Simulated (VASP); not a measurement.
# Mg2BeN2 (P-3m1) in VASP: a series of runs

Runs on Mg2BeN2. Level: PBEsol. Tasks: single point, relaxation of cell and atoms.

All numbers are computed with VASP 6.6.1; they aren't measurements. Logs are shortened: lines on timing, memory, paths and dates and some standing lists are left out, and cuts for length are marked.

**1. The crystal as given**

The structure is trigonal, space group P-3m1 (No. 164). Conventional cell: a = 3.358 Å, b = 3.358 Å, c = 5.088 Å, α = 90.00°, β = 90.00°, γ = 120.00°. Mg (site symmetry 3m) has 3 N at 2.00 Å as nearest neighbours. Be (site symmetry -3m) has 6 N at 2.23 Å and 6 Mg at 2.51 Å as nearest neighbours. N (site symmetry 3m) has 3 Mg at 2.00 Å and 3 Be at 2.23 Å as nearest neighbours.

The cell comes from a database or a generator and needn't be the stable form of this composition.

**2. Single point, PBEsol**

INCAR

```
SYSTEM = Mg2BeN2
PREC = Accurate ; ENCUT = 520
EDIFF = 1E-6 ; ISMEAR = 0
SIGMA = 0.02 ; LREAL = .FALSE.
LASPH = .TRUE. ; NELM = 100
ALGO = Fast ; ISIF = 2
LWAVE = .FALSE. ; LCHARG = .FALSE.
GGA = PS ; NBANDS = 16
```

KPOINTS

```
Automatic mesh
0
G
  9 9 6
  0 0 0
```

POSCAR

```
Mg2BeN2
1.0
    3.3576420175      0.0000000000      0.0000000000
   -1.6788210088      2.9078032840      0.0000000000
    0.0000000000      0.0000000000      5.0881265423
Mg Be N
2 1 2
Direct
    0.6666666667      0.3333333333      0.8124782595
    0.3333333333      0.6666666667      0.1875217405
    0.0000000000      0.0000000000      0.5000000000
    0.6666666667      0.3333333333      0.2837358542
    0.3333333333      0.6666666667      0.7162641458
```

Potentials or basis: VASP PAW PBE potentials, release 64 (Mg, Be, N).

Started as:

```bash
$ cat potpaw_PBE.64/Mg/POTCAR potpaw_PBE.64/Be/POTCAR potpaw_PBE.64/N/POTCAR > POTCAR
$ mpirun -np 1 vasp_std > vasp.out
```

OUTCAR:

```text
SYSTEM = Mg2BeN2
   PREC = Accurate
   ENCUT = 520
   EDIFF = 1E-6
   ISMEAR = 0
   LREAL = .FALSE.
   LASPH = .TRUE.
   NELM = 100
   ISIF = 2
   GGA = PS

 ion  position               nearest neighbor table
   1  0.667  0.333  0.812-   5 2.00   5 2.00   5 2.00   4 2.40   3 2.51   3 2.51   3 2.51   4 2.69
                             2 2.72   2 2.72   2 2.72
   2  0.333  0.667  0.188-   4 2.00   4 2.00   4 2.00   5 2.40   3 2.51   3 2.51   3 2.51   5 2.69
                             1 2.72   1 2.72   1 2.72
   3  0.000  0.000  0.500-   1 2.51   2 2.51   1 2.51   2 2.51   1 2.51   2 2.51
   4  0.667  0.333  0.284-   2 2.00   2 2.00   2 2.00   1 2.40   1 2.69
   5  0.333  0.667  0.716-   1 2.00   1 2.00   1 2.00   2 2.40   2 2.69

  LATTYP: Found a hexagonal cell.
 ALAT       =     3.3576420175
 C/A-ratio  =     1.5153868446

  Lattice vectors:

 A1 = (   3.3576420175,   0.0000000000,   0.0000000000)
 A2 = (  -1.6788210088,   2.9078032840,   0.0000000000)
 A3 = (   0.0000000000,   0.0000000000,   5.0881265423)

Analysis of symmetry for initial positions (statically):
=====================================================================
 Subroutine PRICEL returns:
 Original cell was already a primitive cell.

 Routine SETGRP: Setting up the symmetry group for a
 hexagonal supercell.

 Subroutine GETGRP returns: Found 12 space group operations
 (whereof 12 operations were pure point group operations)
 out of a pool of 24 trial point group operations.

The static configuration has the point symmetry D_3d.

Analysis of symmetry for dynamics (positions and initial velocities):
=====================================================================
 Subroutine PRICEL returns:
 Original cell was already a primitive cell.

 Routine SETGRP: Setting up the symmetry group for a
 hexagonal supercell.

 Subroutine GETGRP returns: Found 12 space group operations
 (whereof 12 operations were pure point group operations)
 out of a pool of 24 trial point group operations.

The dynamic configuration has the point symmetry D_3d.

 Subroutine INISYM returns: Found 12 space group operations
 (whereof 12 operations are pure point group operations),
 and found     1 'primitive' translations

----------------------------------------------------------------------------------------

                                     Primitive cell

  volume of cell :      49.6772

  direct lattice vectors                    reciprocal lattice vectors
     3.357642017  0.000000000  0.000000000     0.297828058  0.171951109  0.000000000
    -1.678821009  2.907803284  0.000000000     0.000000000  0.343902218  0.000000000
[... 101 lines left out ...]
   PSTRESS=    0.0 pullay stress
   NELECT =      16.0000    total number of electrons
   NUPDOWN=      -1.0000    fix difference up-down
   EMIN   =  10.00;   EMAX   =-10.00  energy-range for DOS
   EFERMI =   0.00;   METHOD = LEGACY
   ISMEAR =     0;   SIGMA  =   0.02  broadening in eV -4-tet -1-fermi 0-gaus
   EFERMI_NEDOS =   21; number of points for ismear=-14 and -15
   IALGO  =     68    algorithm
   IMIX   =      4    mixing-type and parameters
     AMIX     =   0.40;   BMIX     =  1.00
     AMIX_MAG =   1.60;   BMIX_MAG =  1.00
  volume/ion in A,a.u.               =       9.94        67.05
  Fermi-wavevector in a.u.,A,eV,Ry     =   1.122180  2.120612 17.133642  1.259287
  Thomas-Fermi vector in A             =   2.258838
   LORBIT       =      0    0 simple, 1 ext, 2 COOP (PROOUT), +10 PAW based schemes
   GGA     = PS    functional components
   LHFCALC =     F    Hartree Fock is set to
   AEXX    =    0.0000 exact exchange contribution
   IVDW    =     0    specifies the selected vdW correction
   LEPSILON=     F    determine dielectric tensor
   LRPA    =     F    only Hartree local field effects (RPA)
 non-spin polarized calculation
 RMM-DIIS sequential band-by-band and
 Gauss-broadening in eV      SIGMA  =   0.02
  energy-cutoff  :      520.00
  volume of cell :       49.68
 maximum number of plane-waves:      1351
 NGX is ok and might be reduce to    28
   NGX = 13   NGY = 13   NGZ = 19

 number of electron      16.0000000 magnetization

 Free energy of the ion-electron system (eV)
  ---------------------------------------------------
  ext. energy  EPLUGINS =         0.00000000
  ---------------------------------------------------
  free energy    TOTEN  =       -26.42384207 eV

  energy without entropy =      -26.42384207  energy(sigma->0) =      -26.42384207

 E-fermi :   4.9681     XC(G=0): -10.8369

 val. band max:        4.8252108097   @ k =   0.0000   0.0000   0.0000
 cond. band min:       6.1903210880   @ k =   0.0000   0.0000   0.0000
 fundamental gap:      1.3651102783
 Fermi energy:         4.9680909559

 k-point     1 :       0.0000    0.0000    0.0000
  band No.  band energies     occupation
      1     -10.0333      2.00000
      2      -8.1301      2.00000
      3      -0.7482      2.00000
      4       3.1672      2.00000
      5       3.1672      2.00000
      6       3.4961      2.00000
[... 433 lines left out ...]
      3      -0.0499      2.00000
      4       0.7801      2.00000
      5       1.0711      2.00000
      6       2.3921      2.00000
[... 8 lines left out ...]
     15      14.1750      0.00000
     16      14.4939      0.00000

 [... further k-points ...]

------------------------ aborting loop because EDIFF is reached ----------------------------------------

  FORCE on cell =-STRESS in cart. coord.  units (eV):
  Direction    XX          YY          ZZ          XY          YZ          ZX
  --------------------------------------------------------------------------------------
  -------------------------------------------------------------------------------------
  Total        0.0861152      0.0861152     -0.0109817     -0.0000000      0.0000000     -0.0000000
  in kB        2.7773666      2.7773666     -0.3541792     -0.0000000      0.0000000     -0.0000000
  external PRESSURE =       1.7335180 kB  Pullay stress =       0.0000000 kB

 VOLUME and BASIS-vectors are now :
 -----------------------------------------------------------------------------
  energy-cutoff  :      520.00
  volume of cell :       49.68
      direct lattice vectors                 reciprocal lattice vectors
     3.357642017  0.000000000  0.000000000     0.297828058  0.171951109  0.000000000
    -1.678821009  2.907803284  0.000000000     0.000000000  0.343902218  0.000000000
     0.000000000  0.000000000  5.088126542     0.000000000  0.000000000  0.196535993

 POSITION                                       TOTAL-FORCE (eV/Angst)
 -----------------------------------------------------------------------------------
      1.67882      0.96927      4.13399         0.000000      0.000000     -0.003738
     -0.00000      1.93854      0.95413        -0.000000      0.000000      0.003738
      0.00000      0.00000      2.54406        -0.000000      0.000000      0.000000
      1.67882      0.96927      1.44368        -0.000000      0.000000     -0.012438
     -0.00000      1.93854      3.64444        -0.000000     -0.000000      0.012438
 -----------------------------------------------------------------------------------
    total drift:                                0.000000     -0.000000      0.000000

  FREE ENERGIE OF THE ION-ELECTRON SYSTEM (eV)
  ---------------------------------------------------
  free  energy   TOTEN  =       -26.4238420740 eV

  energy  without entropy=      -26.4238420740  energy(sigma->0) =      -26.42384207
```

Wall time 28 s (1 thread of Intel Xeon Platinum 8559C (Emerald Rapids), shared host); peak memory 0.2 GiB.

What came out:

```
Free energy            : -26.4238 eV
Pressure               : 0.2 GPa
Largest force          : 0.012 eV/Å
Band gap on the k mesh : 1.37 eV, direct
```

Forces on the atoms (eV/Å):
```
Mg   0.000  0.000 -0.004
Mg   0.000  0.000  0.004
Be   0.000  0.000  0.000
N    0.000  0.000 -0.012
N    0.000  0.000  0.012
```

Stress tensor (GPa, compression positive):
```
 0.28  0.00  0.00
 0.00  0.28  0.00
 0.00  0.00 -0.04
```

Caveat: the PAW data sets were made with another functional, which shifts forces and pressure a little.

**3. Relaxation of cell and atoms, PBEsol**

INCAR

```
SYSTEM = Mg2BeN2
  ALGO = Fast
  EDIFF = 1E-6
  EDIFFG = -0.005
  ENCUT = 600
  GGA = PS
  IBRION = 2
  ISIF = 3
  ISMEAR = 0
  LASPH = .True.
  LCHARG = .False.
  LREAL = .False.
  LWAVE = .False.
  NELM = 100
  NSW = 100
  PREC = Accurate
  SIGMA = 0.02
```

KPOINTS

```
k-points
0
Gamma
  9 9 6
  0 0 0
```

POSCAR is that of step 2.

Potentials or basis: VASP PAW PBE potentials, release 64 (Mg, Be, N).

Started as:

```bash
$ cat potpaw_PBE.64/Mg/POTCAR potpaw_PBE.64/Be/POTCAR potpaw_PBE.64/N/POTCAR > POTCAR
$ mpirun -np 1 vasp_std > vasp.out
```

It took 68 s on 1 thread of Intel Xeon Platinum 8559C (Emerald Rapids), shared host; peak memory 0.21 GiB.

Results (log left out):

```yaml
Free_energy: -26.4282 eV
Relaxed_volume: 9.93 Å³/atom
Relaxed_cell: a = 3.363 Å, b = 3.363 Å, c = 5.070 Å, α = 90.00°, β = 90.00°, γ = 120.00°
Space_group_after_relaxing_to_0.05_Å: P-3m1 (No. 164)
Energy_gained_by_relaxing: 0.0 meV/atom
Ionic_steps: 6
Pressure_after_relaxing: 0.0 GPa
Largest_force_after_relaxing: 0.004 eV/Å
Band_gap_on_the_k_mesh: 1.36 eV, direct
```

Forces in eV/Å, atoms in the order of the input:
```
Mg   0.000  0.000  0.004
Mg   0.000  0.000 -0.004
Be   0.000  0.000  0.000
N    0.000  0.000  0.004
N    0.000  0.000 -0.004
```

Step by step:
```csv
step,energy change (eV),largest force (eV/Å),pressure (GPa),volume (Å³)
1,0.0000,0.0126,0.07,49.68
2,-0.0001,0.0112,-0.05,49.71
3,-0.0001,0.0098,-0.18,49.74
4,-0.0001,0.0057,-0.15,49.72
5,-0.0002,0.0091,-0.02,49.66
6,-0.0002,0.0042,0.00,49.65
```

Final structure:
```
Mg Be N
1.0
     3.36262    0.00000    0.00000
    -1.68131    2.91212    0.00000
     0.00000    0.00000    5.07015
Mg Be N
2 1 2
Direct
  0.66667 0.33333 0.81227
  0.33333 0.66667 0.18773
  0.00000 0.00000 0.50000
  0.66667 0.33333 0.28308
  0.33333 0.66667 0.71693
```

Levels at points of the mesh, in eV from the valence-band top:
| k point | band 4 | band 5 | band 6 | band 7 | band 8 | band 9 | band 10 | band 11 | band 12 |
| --- | --- | --- | --- | --- | --- | --- | --- | --- | --- |
| (0.00, 0.00, 0.00) | -1.69 | -1.69 | -1.35 | -1.35 | 0.00 | 1.36 | 3.23 | 6.23 | 6.23 |
| (0.00, 0.00, 0.50) | -3.09 | -1.56 | -1.56 | -1.46 | -1.46 | 2.87 | 4.00 | 6.05 | 6.06 |

Caveat: the PAW data sets were made with another functional, which shifts forces and pressure a little.

**4. Single point, PBEsol (cell and atoms relaxed tightly for response)**

INCAR

```
ALGO = Normal
EDIFF = 1E-7
ENCUT = 520
GGA = PS
ISIF = 2
ISMEAR = 0
LASPH = T
LCHARG = F
LREAL = F
LWAVE = F
NBANDS = 16
NELM = 100
PREC = Accurate
SIGMA = 0.01
```

KPOINTS

```
k-points
0
Gamma
  9 9 6
```

POSCAR

```
Mg2BeN2
1.0
    3.3580330236      0.0000000000      0.0000000000
   -1.6790165118      2.9081419052      0.0000000000
    0.0000000000      0.0000000000      5.0875778062
Mg Be N
2 1 2
Direct
    0.6666666667      0.3333333333      0.8125074561
    0.3333333333      0.6666666667      0.1874925439
    0.0000000000      0.0000000000      0.5000000000
    0.6666666667      0.3333333333      0.2836386251
    0.3333333333      0.6666666667      0.7163613749
```

Started as:

```bash
$ cat potpaw_PBE.64/Mg/POTCAR potpaw_PBE.64/Be/POTCAR potpaw_PBE.64/N/POTCAR > POTCAR
$ mpirun -np 1 vasp_std > vasp.out
```

It took 52 s on 1 thread of Intel Xeon Platinum 8488C (Sapphire Rapids), shared host; peak memory 0.21 GiB.

It converged, with:

* Free energy: -26.4239 eV
* Pressure: 0.2 GPa
* Largest force: 0.009 eV/Å
* Band gap on the k mesh: 1.36 eV, direct

Forces in eV/Å, atoms in the order of the input:
```
Mg   0.000  0.000 -0.004
Mg   0.000  0.000  0.004
Be   0.000  0.000  0.000
N    0.000  0.000 -0.009
N    0.000  0.000  0.009
```

Stress tensor (GPa, compression positive):
```
 0.26  0.00  0.00
 0.00  0.26  0.00
 0.00  0.00 -0.04
```

Levels at points of the mesh, in eV from the valence-band top:
```csv
k point,band 6,band 7,band 8,band 9,band 10,band 11
"(0.00, 0.00, 0.00)",-1.33,-1.33,0.00,1.36,3.26,6.28
"(0.00, 0.00, 0.50)",-1.54,-1.43,-1.43,2.90,4.03,6.10
```

Caveat: the PAW data sets were made with another functional, which shifts forces and pressure a little.

**5. Summary**

| task | cell | cutoff (eV) | smearing | gap on the mesh (eV) | pressure (GPa) | largest force (eV/Å) |
| --- | --- | --- | --- | --- | --- | --- |
| single point | as given | 520 | gaussian 0.02 eV | 1.37 | 0.2 | 0.01 |
| relaxation of cell and atoms | relaxed | 600 | gaussian 0.02 eV | 1.36 | 0.0 | - |
| single point | cell and atoms relaxed tightly for response | 520 | gaussian 0.01 eV | 1.36 | 0.2 | 0.01 |

Alike in all rows: level PBEsol; potentials or basis VASP PAW PBE potentials, release 64 (Mg, Be, N); no spin polarisation; k mesh 9 × 9 × 6.

Caveats: the PAW data sets were made with another functional, which shifts forces and pressure a little.

Absolute energies hang on the potentials; compare differences alone.
